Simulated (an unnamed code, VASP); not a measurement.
**One calculation of LiBi, two programs**

```
Bi Li
1.0
     3.55378    0.00000    0.00000
     0.00000    3.55378    0.00000
     0.00000    0.00000    3.55378
Bi Li
1 1
Direct
  0.00000 0.00000 0.00000
  0.50000 0.50000 0.50000
```

The cell was built by a generator and needn't be a form met in nature.

Alike in both runs: functional LDA; k mesh 9 × 9 × 9; occupations fermi-dirac, width 0.025 eV; non-collinear spin, spin-orbit coupling.

The unnamed code relaxed the structure, and its values are those at the end. VASP's run is a single point on that final structure, the one shown.

```csv
,VASP,unnamed code
version,VASP 6.6.1,unnamed code
potentials or method,"VASP PAW LDA potentials, release 64 (Bi_d, Li_sv)",PAW plane waves
plane-wave cutoff (eV),520,420
valence electrons in the cell,18,18
```

```tsv
	VASP	unnamed code	unnamed code less VASP
net moment per atom (μB)	0.00	0.00	0.000
```

The unnamed code warned: «stress_scf_threshold_loose».

Run times:

|  | unnamed code | VASP |
| --- | --- | --- |
| wall time | 8.6 s | not given |
| run on | 2 threads | 1 core |
| processor | Arm Neoverse V2 | Intel Xeon 6975P-C (Granite Rapids) |
| launch command | `dft run input.yaml --threads 2 --pin off --max-ram 3584MiB --backend cpu --events-out ev --progress --plain --runs-dir out` | `mpirun -np 1 vasp_ncl > vasp.out` |

Each time is that of a single run on a shared host, so it is rough. The unnamed code's time covers its whole relaxation. The unnamed code was a development build.
